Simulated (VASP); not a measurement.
# TiAs in VASP: further runs

Runs on TiAs. Level: PBEsol. Tasks: single point.

All numbers are computed with VASP 6.6.1; they aren't measurements. Logs are shortened: lines on timing, memory, paths and dates and some standing lists are left out, and cuts for length are marked.

### Step 1. The cell of the first run

Symmetry: F-43m, No. 216, cubic system. The conventional cell has a = 5.725 Å, b = 5.725 Å, c = 5.725 Å, α = 90.00°, β = 90.00°, γ = 90.00°. Ti (site symmetry -43m) has 4 As at 2.48 Å within 3.3 Å. As (site symmetry -43m) has 4 Ti at 2.48 Å within 3.3 Å.

### Step 2. Single point, PBEsol (23.45 Å³/atom)

File INCAR:

```
SYSTEM = TiAs
PREC = Accurate
ENCUT = 520
EDIFF = 1E-6
ISMEAR = 0
SIGMA = 0.05
LREAL = .False.
LASPH = .True.
NELM = 80
ALGO = Normal
ISIF = 2
LWAVE = .False.
LCHARG = .True.
GGA = PS
LELF = .True.
LVHAR = .True.
NBANDS = 16
```

File KPOINTS:

```
regular mesh
0
Gamma
  10 10 10
  0 0 0
```

File POSCAR:

```
TiAs
1.0
    0.0000000000      2.8624619793      2.8624619793
    2.8624619793      0.0000000000      2.8624619793
    2.8624619793      2.8624619793      0.0000000000
Ti As
1 1
Direct
    0.0000000000      0.0000000000      0.0000000000
    0.2500000000      0.2500000000      0.2500000000
```

Potentials or basis: VASP PAW PBE potentials, release 64 (Ti_sv, As).

Started as:

```bash
> cat potpaw_PBE.64/Ti_sv/POTCAR potpaw_PBE.64/As/POTCAR > POTCAR
> mpirun -np 1 vasp_std > vasp.out
```

OUTCAR:

```text
SYSTEM = TiAs
   PREC = Accurate
   ENCUT = 520
   EDIFF = 1E-6
   ISMEAR = 0
   LREAL = .False.
   LASPH = .True.
   NELM = 80
   ISIF = 2
   GGA = PS

 ion  position               nearest neighbor table
   1  0.000  0.000  0.000-   2 2.48   2 2.48   2 2.48   2 2.48
   2  0.250  0.250  0.250-   1 2.48   1 2.48   1 2.48   1 2.48

  LATTYP: Found a face centered cubic cell.
 ALAT       =     5.7249239586

  Lattice vectors:

 A1 = (   0.0000000000,   2.8624619793,   2.8624619793)
 A2 = (   2.8624619793,   0.0000000000,   2.8624619793)
 A3 = (   2.8624619793,   2.8624619793,   0.0000000000)

Analysis of symmetry for initial positions (statically):
=====================================================================
 Subroutine PRICEL returns:
 Original cell was already a primitive cell.

 Routine SETGRP: Setting up the symmetry group for a
 face centered cubic supercell.

 Subroutine GETGRP returns: Found 24 space group operations
 (whereof 24 operations were pure point group operations)
 out of a pool of 48 trial point group operations.

The static configuration has the point symmetry T_d .

Analysis of symmetry for dynamics (positions and initial velocities):
=====================================================================
 Subroutine PRICEL returns:
 Original cell was already a primitive cell.

 Routine SETGRP: Setting up the symmetry group for a
 face centered cubic supercell.

 Subroutine GETGRP returns: Found 24 space group operations
 (whereof 24 operations were pure point group operations)
 out of a pool of 48 trial point group operations.

The dynamic configuration has the point symmetry T_d .

 Subroutine INISYM returns: Found 24 space group operations
 (whereof 24 operations are pure point group operations),
 and found     1 'primitive' translations

----------------------------------------------------------------------------------------

                                     Primitive cell

  volume of cell :      46.9082

  direct lattice vectors                    reciprocal lattice vectors
     0.000000000  2.862461979  2.862461979    -0.174674809  0.174674809  0.174674809
     2.862461979  0.000000000  2.862461979     0.174674809 -0.174674809  0.174674809
     2.862461979  2.862461979  0.000000000     0.174674809  0.174674809 -0.174674809

  length of vectors
     4.048132553  4.048132553  4.048132553     0.302545644  0.302545644  0.302545644

  position of ions in fractional coordinates (direct lattice)
     0.000000000  0.000000000  0.000000000
     0.250000000  0.250000000  0.250000000

  ion indices of the primitive-cell ions
   primitive index   ion index
                 1           1
                 2           2

----------------------------------------------------------------------------------------

 KPOINTS: regular mesh

Automatic generation of k-mesh.
 Grid dimensions read from file:
 generate k-points for:   10   10   10

 Generating k-lattice:

  Cartesian coordinates                     Fractional coordinates (reciprocal lattice)
    -0.017467481  0.017467481  0.017467481     0.100000000  0.000000000  0.000000000
     0.017467481 -0.017467481  0.017467481     0.000000000  0.100000000  0.000000000
     0.017467481  0.017467481 -0.017467481     0.000000000  0.000000000  0.100000000

  Length of vectors
     0.030254564  0.030254564  0.030254564

  Shift w.r.t. Gamma in fractional coordinates (k-lattice)
     0.000000000  0.000000000  0.000000000

 Subroutine IBZKPT returns following result:
 ===========================================

 Found     47 irreducible k-points:

 Following reciprocal coordinates:
            Coordinates               Weight
  0.000000  0.000000  0.000000      1.000000
  0.100000  0.000000  0.000000      8.000000
  0.200000  0.000000  0.000000      8.000000
  0.300000  0.000000  0.000000      8.000000
  0.400000  0.000000  0.000000      8.000000
  0.500000  0.000000  0.000000      4.000000
[... 16 lines left out ...]
  0.300000  0.300000  0.000000      6.000000
  0.400000  0.300000  0.000000     24.000000
 [... further k-points ...]
   k-points           NKPTS =     47   k-points in BZ     NKDIM =     47   number of bands    NBANDS=     16
   number of dos      NEDOS =    301   number of ions     NIONS =      2
   total plane-waves  NPLWV =  27000
   dimension x,y,z NGX =    30 NGY =   30 NGZ =   30
   dimension x,y,z NGXF=    60 NGYF=   60 NGZF=   60
   ions per type =               1   1
   NGX,Y,Z   is equivalent  to a cutoff of  12.32, 12.32, 12.32 a.u.
   NGXF,Y,Z  is equivalent  to a cutoff of  24.64, 24.64, 24.64 a.u.
 SYSTEM =  TiAs
   PREC   = accura    normal or accurate (medium, high low for compatibility)
   ISTART =      0    job   : 0-new  1-cont  2-samecut
   ICHARG =      2    charge: 1-file 2-atom 10-const
   ISPIN  =      1    spin polarized calculation?
   LNONCOLLINEAR =      F non collinear calculations
   LSORBIT =      F    spin-orbit coupling
   LASPH  =      T    aspherical Exc in radial PAW
   ENCUT  =  520.0 eV  38.22 Ry    6.18 a.u.   7.53  7.53  7.53*2*pi/ulx,y,z
   NELM   =     80;   NELMIN=  2; NELMDL= -5     # of ELM steps
   EDIFF  = 0.1E-05   stopping-criterion for ELM
   LREAL  =      F    real-space projection
   EDIFFG = 0.1E-04   stopping-criterion for IOM
   NSW    =      0    number of steps for IOM
   IBRION =     -1    ionic relax: 0-MD 1-quasi-New 2-CG
   NFREE  =      0    steps in history (QN), initial steepest desc. (CG)
   ISIF   =      2    stress and relaxation
   ISYM   =      2    0-nonsym 1-usesym 2-fastsym
   POTIM  = 0.5000    time-step for ionic-motion
   TEBEG  =    0.0;   TEEND  =   0.0 temperature during run
   PSTRESS=    0.0 pullay stress
   NELECT =      17.0000    total number of electrons
   NUPDOWN=      -1.0000    fix difference up-down
   EMIN   =  10.00;   EMAX   =-10.00  energy-range for DOS
   EFERMI =   0.00;   METHOD = LEGACY
   ISMEAR =     0;   SIGMA  =   0.05  broadening in eV -4-tet -1-fermi 0-gaus
   EFERMI_NEDOS =   21; number of points for ismear=-14 and -15
   IALGO  =     38    algorithm
   IMIX   =      4    mixing-type and parameters
     AMIX     =   0.40;   BMIX     =  1.00
     AMIX_MAG =   1.60;   BMIX_MAG =  1.00
  volume/ion in A,a.u.               =      23.45       158.28
  Fermi-wavevector in a.u.,A,eV,Ry     =   1.167190  2.205669 18.535646  1.362332
  Thomas-Fermi vector in A             =   2.303693
   LORBIT       =      0    0 simple, 1 ext, 2 COOP (PROOUT), +10 PAW based schemes
   GGA     = PS    functional components
   LHFCALC =     F    Hartree Fock is set to
   AEXX    =    0.0000 exact exchange contribution
   IVDW    =     0    specifies the selected vdW correction
   LEPSILON=     F    determine dielectric tensor
   LRPA    =     F    only Hartree local field effects (RPA)
 non-spin polarized calculation
 Gauss-broadening in eV      SIGMA  =   0.05
  energy-cutoff  :      520.00
  volume of cell :       46.91
 maximum number of plane-waves:      1295
   NGX = 15   NGY = 15   NGZ = 15

 number of electron      16.9999993 magnetization

 Free energy of the ion-electron system (eV)
  ---------------------------------------------------
  ext. energy  EPLUGINS =         0.00000000
  ---------------------------------------------------
  free energy    TOTEN  =       -13.90865714 eV

  energy without entropy =      -13.90651375  energy(sigma->0) =      -13.90758544

 E-fermi :   4.6140     XC(G=0):  -9.7440

 val. band max:        4.5902442005   @ k =  -0.3000   0.3000   0.1000
 cond. band min:       4.6541458371   @ k =  -0.3000   0.3000   0.0000
 fundamental gap:      0.0639016366
 Fermi energy:         4.6139876748

 k-point     1 :       0.0000    0.0000    0.0000
  band No.  band energies     occupation
      1     -52.7361      2.00000
      2     -29.0901      2.00000
      3     -29.0901      2.00000
      4     -29.0901      2.00000
      5      -6.8923      2.00000
      6       2.1074      2.00000
[... 8 lines left out ...]
     15      12.0468      0.00000
     16      12.0468      0.00000

 k-point     2 :       0.1000    0.0000    0.0000
  band No.  band energies     occupation
      1     -52.7360      2.00000
      2     -29.0932      2.00000
      3     -29.0906      2.00000
      4     -29.0906      2.00000
      5      -6.8128      2.00000
      6       1.9064      2.00000
[... 8 lines left out ...]
     15      12.0205      0.00000
     16      12.2534      0.00000

 k-point     3 :       0.2000    0.0000    0.0000
  band No.  band energies     occupation
      1     -52.7354      2.00000
      2     -29.1011      2.00000
      3     -29.0918      2.00000
      4     -29.0918      2.00000
      5      -6.5946      2.00000
      6       1.4450      2.00000
[... 8 lines left out ...]
     15      11.9757      0.00000
     16      12.6475      0.00000

 k-point     4 :       0.3000    0.0000    0.0000
  band No.  band energies     occupation
      1     -52.7348      2.00000
      2     -29.1109      2.00000
      3     -29.0933      2.00000
      4     -29.0933      2.00000
      5      -6.3012      2.00000
      6       0.9515      2.00000
[... 8 lines left out ...]
     15      12.2917      0.00000
     16      12.8288      0.00000

 k-point     5 :       0.4000    0.0000    0.0000
  band No.  band energies     occupation
      1     -52.7343      2.00000
      2     -29.1188      2.00000
      3     -29.0945      2.00000
      4     -29.0945      2.00000
      5      -6.0397      2.00000
      6       0.5833      2.00000
[... 8 lines left out ...]
     15      12.8024      0.00000
     16      12.8024      0.00000

 k-point     6 :       0.5000    0.0000    0.0000
  band No.  band energies     occupation
      1     -52.7341      2.00000
      2     -29.1218      2.00000
      3     -29.0950      2.00000
      4     -29.0950      2.00000
      5      -5.9328      2.00000
      6       0.4458      2.00000
[... 8 lines left out ...]
     15      12.7725      0.00000
     16      12.7725      0.00000

 k-point     7 :       0.1000    0.1000    0.0000
  band No.  band energies     occupation
      1     -52.7359      2.00000
      2     -29.0932      2.00000
      3     -29.0912      2.00000
      4     -29.0912      2.00000
      5      -6.7863      2.00000
      6       1.8589      2.00000
[... 8 lines left out ...]
     15      11.6630      0.00000
     16      12.5175      0.00000

 k-point     8 :       0.2000    0.1000    0.0000
  band No.  band energies     occupation
      1     -52.7355      2.00000
      2     -29.0991      2.00000
      3     -29.0926      2.00000
      4     -29.0922      2.00000
      5      -6.6141      2.00000
      6       1.5161      2.00000
[... 8 lines left out ...]
     15      11.6738      0.00000
     16      12.6189      0.00000

 k-point     9 :       0.3000    0.1000    0.0000
  band No.  band energies     occupation
      1     -52.7349      2.00000
      2     -29.1081      2.00000
      3     -29.0941      2.00000
      4     -29.0937      2.00000
      5      -6.3445      2.00000
      6       1.0848      2.00000
[... 8 lines left out ...]
     15      12.0563      0.00000
     16      12.4677      0.00000
[... 172 lines left out ...]
 k-point    19 :       0.5000    0.2000    0.0000
  band No.  band energies     occupation
      1     -52.7339      2.00000
      2     -29.1185      2.00000
      3     -29.1006      2.00000
      4     -29.0973      2.00000
      5      -5.8338      2.00000
      6       0.7389      2.00000
[... 8 lines left out ...]
     15      12.3757      0.00000
     16      13.7335      0.00000

 k-point    20 :      -0.4000    0.2000    0.0000
  band No.  band energies     occupation
      1     -52.7338      2.00000
      2     -29.1187      2.00000
      3     -29.1021      2.00000
      4     -29.0965      2.00000
      5      -5.8100      2.00000
      6       0.8050      2.00000
[... 8 lines left out ...]
     15      12.3223      0.00000
     16      13.5069      0.00000

 k-point    21 :      -0.3000    0.2000    0.0000
  band No.  band energies     occupation
      1     -52.7341      2.00000
      2     -29.1152      2.00000
      3     -29.1015      2.00000
      4     -29.0950      2.00000
      5      -5.9572      2.00000
      6       0.9176      2.00000
[... 8 lines left out ...]
     15      11.9249      0.00000
     16      13.3619      0.00000

 k-point    22 :      -0.2000    0.2000    0.0000
  band No.  band energies     occupation
      1     -52.7346      2.00000
      2     -29.1100      2.00000
      3     -29.0987      2.00000
      4     -29.0933      2.00000
      5      -6.2023      2.00000
      6       1.0525      2.00000
[... 8 lines left out ...]
     15      11.5472      0.00000
     16      12.9257      0.00000

 k-point    23 :       0.3000    0.3000    0.0000
  band No.  band energies     occupation
      1     -52.7344      2.00000
      2     -29.1110      2.00000
      3     -29.0977      2.00000
      4     -29.0977      2.00000
      5      -6.1037      2.00000
      6       0.8203      2.00000
[... 8 lines left out ...]
     15      11.3563      0.00000
     16      14.4226      0.00000

 k-point    24 :       0.4000    0.3000    0.0000
  band No.  band energies     occupation
      1     -52.7340      2.00000
      2     -29.1156      2.00000
      3     -29.0999      2.00000
      4     -29.0991      2.00000
      5      -5.8979      2.00000
      6       0.6648      2.00000
[... 8 lines left out ...]
     15      11.4525      0.00000
     16      14.4073      0.00000

 [... further k-points ...]

------------------------ aborting loop because EDIFF is reached ----------------------------------------

  FORCE on cell =-STRESS in cart. coord.  units (eV):
  Direction    XX          YY          ZZ          XY          YZ          ZX
  --------------------------------------------------------------------------------------
  -------------------------------------------------------------------------------------
  Total       -0.3752122     -0.3752122     -0.3752122      0.0000000      0.0000000      0.0000000
  in kB      -12.8155811    -12.8155811    -12.8155811      0.0000000      0.0000000      0.0000000
  external PRESSURE =     -12.8155811 kB  Pullay stress =       0.0000000 kB

 VOLUME and BASIS-vectors are now :
 -----------------------------------------------------------------------------
  energy-cutoff  :      520.00
  volume of cell :       46.91
      direct lattice vectors                 reciprocal lattice vectors
     0.000000000  2.862461979  2.862461979    -0.174674809  0.174674809  0.174674809
     2.862461979  0.000000000  2.862461979     0.174674809 -0.174674809  0.174674809
     2.862461979  2.862461979  0.000000000     0.174674809  0.174674809 -0.174674809

 POSITION                                       TOTAL-FORCE (eV/Angst)
 -----------------------------------------------------------------------------------
      0.00000      0.00000      0.00000        -0.000000     -0.000000     -0.000000
      1.43123      1.43123      1.43123         0.000000      0.000000      0.000000
 -----------------------------------------------------------------------------------
    total drift:                                0.000000      0.000000      0.000000

  FREE ENERGIE OF THE ION-ELECTRON SYSTEM (eV)
  ---------------------------------------------------
  free  energy   TOTEN  =       -13.9086571350 eV

  energy  without entropy=      -13.9065137492  energy(sigma->0) =      -13.90758544
```

Run time: 68 s. Hardware: 1 thread of AMD EPYC 7R13, shared host; peak memory 0.16 GiB.

What came out:

```yaml
Free_energy: -13.9087 eV
Pressure: -1.3 GPa
Band_gap_on_the_k_mesh: zero (an odd number of electrons rules out a gap without spin polarisation)
```

Caveat: the PAW data sets were made with another functional, which shifts forces and pressure a little.

[end of part 1 of 2]

The gap in the log of VASP goes by the Fermi energy; the results here count the filled bands.